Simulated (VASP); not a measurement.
All values below come from PBE GGA, VASP's PBE PAW potentials (set 64) (plane waves; VASP).

A VASP calculation is set up with these files.

**INCAR**
```
NELM=100
LHYPERFINE=.TRUE.
LASPH=.TRUE.   ! aspherical one-centre terms
ENCUT=400   ! plane-wave cut-off (eV)
LREAL=Auto
LCHARG=.FALSE.
NUPDOWN=1
SIGMA=0.05   ! width (eV)
ISYM=0
GGA=PE   ! PBE
ISPIN=2   ! spin-polarised
ISMEAR=0
LORBIT=11   ! lm-projected
PREC=Normal
ALGO=Fast
SYSTEM=HO47Si24
NELMIN=4
LWAVE=.TRUE.
EDIFF=1E-6   ! SCF stop (eV)
```

**KPOINTS**
```
Regular mesh
0
gamma
 1 1 1
0 0 0
```

**POSCAR**
```
HO47Si24
10.0113140
  1.0000000083   0.0000000000   0.0000000000
 -0.5000000041   0.8660254365   0.0000000000
  0.0000000000   0.0000000000   1.0987097571
Si O H
24 47 1
Cart
  0.1335681084   0.2289969416   0.0000959151
  0.2388318096   0.0007493669   0.1830166968
 -0.1151008193   0.2048015067   0.3675257570
  0.1217157878   0.2276587666   0.5605251403
  0.2335613470   0.0005804320   0.7351706140
 -0.1162144593   0.2049411399   0.9164787654
 -0.1209451490   0.6587633021   1.0984574747
 -0.0120737665   0.4330961422   0.1833871584
 -0.3689664093   0.6390971273   0.3653973116
 -0.1226111994   0.6654897197   0.5511789291
 -0.0223836532   0.4389364518   0.7369002903
  0.6305507583   0.6342169729   0.9149670404
  0.6334316692   0.2278401426   1.0983789468
  0.7355875010   0.0015978104   0.1845555723
  0.3983063449   0.2040780928   0.3565926121
  0.6377905782   0.2259547995   0.5462294504
  0.7391680761   0.0003149597   0.7322638789
  0.3822206009   0.2044615824   0.9155095140
  0.3805125470   0.6623026664   1.0981516013
  0.4947636775   0.4346657822   0.1751492483
  0.1284668951   0.6399272999   0.3677823822
  0.3801670035   0.6584768480   0.5489068293
  0.4872970333   0.4295726230   0.7295618670
  0.1296620684   0.6405371375   0.9161124747
  0.0296165978   0.1752097794   0.4358514258
  0.0824592180   0.3673111072   0.0683709353
 -0.1048451843   0.3194373762   0.2526943850
  0.1444833880   0.1146711958   0.1154596884
  0.3394273461   0.0636680369   0.2945215151
  0.0299936280   0.1804800912   0.9827053580
  0.0634537476   0.3676655644   0.6190699908
 -0.1151621622   0.3271421754   0.8089914468
  0.1308701543   0.1125618814   0.6764398112
  0.2781025720   0.2553822457   1.0296042296
  0.3308409292   0.0654454075   0.8485986767
 -0.2256295750   0.6128754999   0.4369200756
 -0.1724066040   0.7975523147   0.0656126557
 -0.3574485430   0.7564026645   0.2534439693
 -0.1078816715   0.5449792195   0.1152077384
  0.0232702342   0.6871793257   0.4828768109
  0.0807676990   0.5013786120   0.2980496573
 -0.2260759848   0.6065486443   0.9858162968
 -0.1744392212   0.8065761350   0.6142920121
 -0.3558710969   0.7488090417   0.8008286319
 -0.1150057174   0.5552477247   0.6712340477
  0.0230301305   0.6876922260   1.0292643176
  0.0798061079   0.5027718780   0.8461507324
  0.5463283968   0.1725712231   0.4220695924
  0.5923901664   0.3732642163   0.0601156666
  0.4057547773   0.3120483896   0.2330118007
  0.6398036458   0.1140107171   0.1161431780
  0.7856474780   0.2562397614   0.4862225839
  0.8304800446   0.0681759792   0.2988334972
  0.5275738982   0.1802680050   0.9840631852
  0.5782672052   0.3620891866   0.6123889248
  0.3923869274   0.3170441374   0.7981982443
  0.6445729300   0.1122575525   0.6623957105
  0.7806776951   0.2455708833   1.0343405435
  0.8363952188   0.0680212759   0.8435547033
  0.2727576154   0.6112568744   0.4364909178
  0.3303725985   0.7997401150   0.0703473101
  0.1407793747   0.7552727945   0.2537662730
  0.3951833175   0.5460032269   0.1120163732
  0.5237733964   0.6848186752   0.4785471430
  0.5841305765   0.5009120685   0.2938932693
  0.2735831590   0.6135333955   0.9858209778
  0.3322485533   0.7966151115   0.6188733122
  0.1426025192   0.7569254807   0.8032747454
  0.3916504089   0.5420497871   0.6619907032
  0.5241454845   0.6866621131   1.0264457696
  0.5812627167   0.4962981946   0.8443989806
  0.2593342026   0.2510067566   0.5024013991
```

POTCAR, in this order: Si O H (PBE.64 set). Program: vasp_gam. Read from the step before: WAVECAR. The INCAR's line for the spin-polarised start is left out here.

What VASP printed:

**OUTCAR**
```
 ion  position               nearest neighbor table
   1  0.266  0.264  0.000-  34 1.63  26 1.63  28 1.63  30 1.63  18 3.10   6 3.11   8 3.11   2 3.11
 Subroutine IBZKPT returns following result:
 Found      1 irreducible k-points:

 Following reciprocal coordinates:
            Coordinates               Weight
  0.000000  0.000000  0.000000      1.000000
   k-points           NKPTS =      1   k-points in BZ     NKDIM =      1   number of bands    NBANDS=    228
   number of dos      NEDOS =    301   number of ions     NIONS =     72
   total plane-waves  NPLWV = 135000
   dimension x,y,z NGX =    50 NGY =   50 NGZ =   54
   dimension x,y,z NGXF=   100 NGYF=  100 NGZF=  108
   ions per type =              24  47   1
   PREC   = normal    normal or accurate (medium, high low for compatibility)
   ISTART =      1    job   : 0-new  1-cont  2-samecut
   ICHARG =      0    charge: 1-file 2-atom 10-const
   ISPIN  =      2    spin polarized calculation?
   LNONCOLLINEAR =      F non collinear calculations
   LSORBIT =      F    spin-orbit coupling
   INIWAV =      1    electr: 0-lowe 1-rand  2-diag
   ENCUT  =  400.0 eV  29.40 Ry    5.42 a.u.  16.33 16.33 17.94*2*pi/ulx,y,z
   NELM   =    100;   NELMIN=  4; NELMDL=  0     # of ELM steps
   EDIFF  = 0.1E-05   stopping-criterion for ELM
   LREAL  =      T    real-space projection
   NLSPLINE    = F    spline interpolate recip. space projectors
   LMAXMIX     =    2 max onsite mixed and CHGCAR
   VOSKOWN=      0    Vosko Wilk Nusair interpolation
   EDIFFG = 0.1E-04   stopping-criterion for IOM
   NSW    =      0    number of steps for IOM
   NBLOCK =      1;   KBLOCK =      1    inner block; outer block
   IBRION =     -1    ionic relax: 0-MD 1-quasi-New 2-CG
   NFREE  =      0    steps in history (QN), initial steepest desc. (CG)
   ISIF   =      2    stress and relaxation
   ISYM   =      0    0-nonsym 1-usesym 2-fastsym
   TEIN   =    0.0    initial temperature
   TEBEG  =    0.0;   TEEND  =   0.0 temperature during run
   SMASS  =  -3.00    Nose mass-parameter (am)
   PSTRESS=    0.0 pullay stress
   NELECT =     379.0000    total number of electrons
...
```

File OSZICAR:
```
       N       E                     dE             d eps       ncg     rms          rms(c)
DAV:   1    -0.562108832260E+03   -0.56211E+03   -0.15422E-05  1104   0.222E-02    0.370E-03
RMM:   2    -0.562108832066E+03    0.19390E-06   -0.43249E-06   874   0.466E-03    0.231E-03
RMM:   3    -0.562108831741E+03    0.32508E-06   -0.91076E-07   676   0.186E-03    0.101E-03
RMM:   4    -0.562108831572E+03    0.16909E-06   -0.49337E-07   661   0.115E-03
   1 F= -.56210883E+03 E0= -.56210883E+03  d E =-.784304E-12  mag=     1.0000
```

OUTCAR:
```
------------------------ aborting loop because EDIFF is reached ----------------------------------------
  FORCE on cell =-STRESS in cart. coord.  units (eV):
  Direction    XX          YY          ZZ          XY          YZ          ZX
  --------------------------------------------------------------------------------------
  Total      -20.2801381    -25.4046110    -23.1782991      0.3628839     -1.0358278     -2.9585562
  in kB      -34.0325592    -42.6320533    -38.8960287      0.6089637     -1.7382461     -4.9648201
  external PRESSURE =     -38.5202138 kB  Pullay stress =       0.0000000 kB
  volume of cell :      954.74
      direct lattice vectors                 reciprocal lattice vectors
    10.011314083  0.000000000  0.000000000     0.099886987  0.057669777  0.000000000
    -5.005657041  8.670052577  0.000000000     0.000000000  0.115339554  0.000000000
     0.000000000  0.000000000 10.999528373     0.000000000  0.000000000  0.090912989
 POSITION                                       TOTAL-FORCE (eV/Angst)
 -----------------------------------------------------------------------------------
      1.33719      2.29256      0.00096        -0.000523      0.003020     -0.003367
      2.39102      0.00750      1.83224        -0.012777      0.003296     -0.026908
     -1.15231      2.05033      3.67942         0.000827      0.000463     -0.007725
      1.21853      2.27916      5.61159         0.016983      0.000668     -0.001906
      2.33826      0.00581      7.36002         0.005911      0.006706      0.006500
     -1.16346      2.05173      9.17516         0.004161      0.021282      0.019577
     -1.21082      6.59509     10.99700         0.008350     -0.001949     -0.006469
     -0.12087      4.33586      1.83595         0.001845     -0.003102     -0.018367
     -3.69384      6.39820      3.65811        -0.000921      0.007297     -0.015543
     -1.22750      6.66243      5.51803        -0.001522      0.008812      0.004042
     -0.22409      4.39433      7.37734         0.006574     -0.003333      0.013767
      6.31264      6.34935      9.16002         0.006145      0.010098     -0.002446
      6.34148      2.28098     10.99622         0.006597      0.000263     -0.004866
      7.36420      0.01600      1.84764        -0.007828      0.011219     -0.000642
      3.98757      2.04309      3.56996        -0.003027     -0.002796     -0.003291
      6.38512      2.26210      5.46847        -0.002804     -0.010085     -0.006916
      7.40004      0.00315      7.33092        -0.005685      0.000630      0.019628
      3.82653      2.04693      9.16545         0.005738     -0.008636      0.012113
      3.80943      6.63052     10.99394        -0.013581     -0.003823      0.004188
      4.95323      4.35158      1.75347        -0.007166     -0.014170     -0.014759
      1.28612      6.40651      3.68198         0.002631     -0.008155     -0.003208
      3.80597      6.59222      5.49528        -0.009575     -0.003754      0.003865
      4.87848      4.30059      7.30387        -0.003293     -0.014454      0.008291
      1.29809      6.41262      9.17149        -0.007621      0.001518      0.000602
      0.29650      1.75408      4.36345         0.000167      0.002957      0.012686
      0.82553      3.67727      0.68448         0.008238      0.000002      0.012597
     -1.04964      3.19799      2.52980         0.003021      0.002325     -0.001608
      1.44647      1.14801      1.15590         0.008555     -0.002814     -0.004822
      3.39811      0.63740      2.94855         0.009953      0.006453      0.006199
      0.30028      1.80684      9.83817         0.010966      0.012477      0.005400
      0.63526      3.68082      6.19770        -0.011481      0.013545     -0.002153
     -1.15292      3.27512      8.09907         0.001377      0.013867     -0.004729
      1.31018      1.12689      6.77205         0.000407     -0.006846      0.000340
      2.78417      2.55671     10.30769         0.015298      0.002106     -0.012374
      3.31215      0.65519      8.49559         0.003796      0.003980     -0.009352
     -2.25885      6.13569      4.37414         0.001072     -0.002398     -0.006001
     -1.72602      7.98455      0.65687        -0.004234     -0.011657      0.007532
     -3.57853      7.57258      2.53731         0.005155      0.015395      0.005739
     -1.08004      5.45596      1.15338        -0.008644     -0.001788     -0.005791
      0.23297      6.87957      4.83423        -0.005930      0.003788     -0.001327
      0.80859      5.01946      2.98387        -0.001147     -0.003809     -0.000365
     -2.26332      6.07235      9.86932         0.000010     -0.001517     -0.005377
     -1.74637      8.07489      6.14987         0.005071      0.001899      0.009437
     -3.56274      7.49656      8.01735        -0.004784     -0.009684     -0.006468
     -1.15136      5.55876      6.71993         0.000689     -0.000878     -0.016192
      0.23056      6.88470     10.30429        -0.003947     -0.001321     -0.005468
      0.79896      5.03341      8.47108         0.007254      0.019653     -0.009955
      5.46947      1.72766      4.22547         0.014198      0.002584      0.012619
      5.93060      3.73687      0.60184        -0.008400     -0.015571      0.016520
      4.06214      3.12401      2.33275         0.003824      0.006537      0.013570
      6.40528      1.14140      1.16275        -0.004827     -0.003855      0.009807
      7.86536      2.56530      4.86773         0.005198      0.001257     -0.012056
      8.31420      0.68253      2.99172         0.001247     -0.012206      0.004891
      5.28171      1.80472      9.85177        -0.015905      0.001046      0.003360
      5.78921      3.62499      6.13082         0.014349      0.017207      0.004021
      3.92831      3.17403      7.99101         0.004690     -0.009386     -0.000854
      6.45302      1.12385      6.63145         0.005413     -0.010625      0.003292
      7.81561      2.45849     10.35511        -0.004980     -0.011429     -0.003334
      8.37342      0.68098      8.44509         0.002656     -0.002875     -0.014588
      2.73066      6.11948      4.36985         0.006470      0.000453      0.013448
      3.30746      8.00645      0.70427        -0.006081     -0.007134      0.003518
      1.40939      7.56127      2.54053        -0.002064      0.005339      0.013820
      3.95630      5.46621      1.12143        -0.004148      0.003262      0.010073
      5.24366      6.85593      4.79089        -0.014980     -0.012137      0.002501
      5.84791      5.01479      2.94226         0.003672     -0.003043      0.003472
      2.73893      6.14228      9.86936        -0.007970      0.001275     -0.001467
      3.32624      7.97516      6.19574         0.001167      0.000135     -0.001238
      1.42764      7.57782      8.04184        -0.003304      0.005079      0.002421
      3.92094      5.42663      6.62740         0.001692     -0.016459     -0.013153
      5.24739      6.87439     10.27607        -0.004779      0.006167     -0.004353
      5.81920      4.96860      8.45354         0.000465     -0.006015     -0.010909
      2.59628      2.51291      5.02970        -0.017900      0.003640      0.000508
 -----------------------------------------------------------------------------------
    total drift:                                0.030888     -0.024146     -0.028949
  FREE ENERGIE OF THE ION-ELECTRON SYSTEM (eV)
  ---------------------------------------------------
  free  energy   TOTEN  =      -562.1088315721 eV

  energy  without entropy=     -562.1088315721  energy(sigma->0) =     -562.10883157

 total charge

# of ion       s       p       d       tot
------------------------------------------
    1        0.636   0.975   0.000   1.611
    2        0.638   0.976   0.000   1.613
    3        0.639   0.978   0.000   1.617
    4        0.684   0.962   0.000   1.646
    5        0.638   0.975   0.000   1.613
    6        0.638   0.983   0.000   1.621
    7        0.638   0.980   0.000   1.618
    8        0.637   0.978   0.000   1.615
    9        0.637   0.979   0.000   1.616
   10        0.636   0.972   0.000   1.608
   11        0.640   0.982   0.000   1.621
   12        0.636   0.977   0.000   1.613
...
```
(Selected blocks of OUTCAR.)

At this cut-off the stress carries a Pulay error, which pulls relaxed volumes low.  The supercell is sampled at Γ alone, which is coarse: total energies, pressure and levels can be off, energies of defects by several tenths of an eV. The run has a spin-polarised start.

The cell is a neutral 2×2×2 supercell of α-quartz (SiO2) in which one hydrogen replaces an oxygen (H_O3).
